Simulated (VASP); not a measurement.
These are PBEsol GGA, VASP's PBE PAW potentials (set 64) (plane waves; VASP 6.6.1) values and carry that method's errors.

Input for VASP

File POSCAR:
```
Mg2Sn
1.0
  0.0000000000   3.3708709847   3.3708709847
  3.3708709847   0.0000000000   3.3708709847
  3.3708709847   3.3708709847   0.0000000000
Mg Sn
2 1
Direct
  0.2500000000   0.2500000000   0.2500000000
  0.7500000000   0.7500000000   0.7500000000
  0.0000000000   0.0000000000   0.0000000000
```

**KPOINTS**
```
kpoints
0
Gamma
 9 9 9
0 0 0
```

**INCAR**
```
ALGO = Normal
EDIFF = 1E-7
ENCUT = 530
GGA = PS
IBRION = 6
ISIF = 3
ISMEAR = 1
LASPH = .TRUE.
LCHARG = .FALSE.
LMAXMIX = 4
LREAL = .FALSE.
LWAVE = .FALSE.
NELM = 100
NFREE = 2
NSW = 1
POTIM = 0.015
PREC = Accurate
SIGMA = 0.1
SYSTEM = Mg2Sn
```

POTCAR, in this order: Mg Sn_d (PBE.64 set). Program: vasp_std.

What VASP printed:

**OUTCAR**
```


   1 f  =    6.455637 THz    40.561961 2PiTHz  215.336856 cm-1    26.698355 meV

   2 f  =    6.455637 THz    40.561961 2PiTHz  215.336856 cm-1    26.698355 meV

   3 f  =    6.455637 THz    40.561961 2PiTHz  215.336856 cm-1    26.698355 meV

   4 f  =    5.736585 THz    36.044025 2PiTHz  191.351871 cm-1    23.724598 meV

   5 f  =    5.736585 THz    36.044025 2PiTHz  191.351871 cm-1    23.724598 meV

   6 f  =    5.736585 THz    36.044025 2PiTHz  191.351871 cm-1    23.724598 meV

   7 f/i=    0.008195 THz     0.051491 2PiTHz    0.273359 cm-1     0.033892 meV

   8 f/i=    0.008195 THz     0.051491 2PiTHz    0.273359 cm-1     0.033892 meV

   9 f/i=    0.008195 THz     0.051491 2PiTHz    0.273359 cm-1     0.033892 meV

 ELASTIC MODULI CONTR FROM IONIC RELAXATION (kBar)
 Direction    XX          YY          ZZ          XY          YZ          ZX
 --------------------------------------------------------------------------------
 XX          -0.0000     -0.0000     -0.0000     -0.0000     -0.0000     -0.0000
 YY          -0.0000     -0.0000      0.0000      0.0000     -0.0000     -0.0000
 ZZ          -0.0000      0.0000     -0.0000     -0.0000     -0.0000      0.0000
 XY          -0.0000      0.0000     -0.0000    -64.7919     -0.0000      0.0000
 YZ          -0.0000     -0.0000     -0.0000     -0.0000    -64.7919     -0.0000
 ZX          -0.0000     -0.0000      0.0000      0.0000     -0.0000    -64.7919
 --------------------------------------------------------------------------------

 TOTAL ELASTIC MODULI (kBar)
 Direction    XX          YY          ZZ          XY          YZ          ZX
 --------------------------------------------------------------------------------
 XX         746.4973    285.6502    285.6502     -0.0000     -0.0000     -0.0000
 YY         285.6502    746.4973    285.6502     -0.0000     -0.0000      0.0000
 ZZ         285.6502    285.6502    746.4973     -0.0000     -0.0000      0.0000
 XY          -0.0000     -0.0000     -0.0000    307.3333     -0.0000      0.0000
 YZ          -0.0000     -0.0000     -0.0000     -0.0000    307.3333     -0.0000
 ZX          -0.0000      0.0000      0.0000      0.0000     -0.0000    307.3333
 --------------------------------------------------------------------------------
```
(Selected blocks of OUTCAR.)

Finite-difference elastic constants of metals are sensitive to mesh and smearing; shear constants can be off by tens of GPa.

The compound is Mg2Sn in the antifluorite structure. It was relaxed first.
